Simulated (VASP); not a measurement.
A convergence study with VASP on Ru (hcp): one setting is varied, all else stays as given below, so the limit is that of these other settings. Each run relaxes cell and ions from the cell shown.

```
Ru
1.0
    1.35500    -2.34693     0.00000
    1.35500     2.34693     0.00000
    0.00000     0.00000     4.28000
Ru
2
Direct
  0.33333   0.66667   0.25000
  0.66667   0.33333   0.75000
```

The numbers are results of LDA (Ceperley-Alder, Perdew-Zunger), VASP's LDA PAW potentials (set 64) (plane waves; VASP), not measurements. The tightest run used: 550 eV cut-off, 20×20×12 Γ-centred mesh, first-order Methfessel-Paxton smearing of 0.10 eV, potentials Ru_pv.

```tsv
setting	relaxed volume (Å³/atom)	E (eV/atom)	irreducible k-points
2×2×1 mesh	13.029	-10.5524	2
3×3×2 mesh	13.486	-10.3866	6
4×4×2 mesh	12.974	-10.8973	8
```

These are the cheaper rows. Estimate the results at 20×20×12 mesh, and how far the last row shown lies from them.

```
quantity                  tightest run  last row shown is off by
------------------------  ------------  ------------------------
relaxed volume (Å³/atom)        13.120                    -0.146
E (eV/atom)                   -10.6956                   -0.2017
```

VASP warned of too few bands at 2×2×1 mesh; 3×3×2 mesh.

The warning means that the highest band was occupied, so these two runs need more bands.
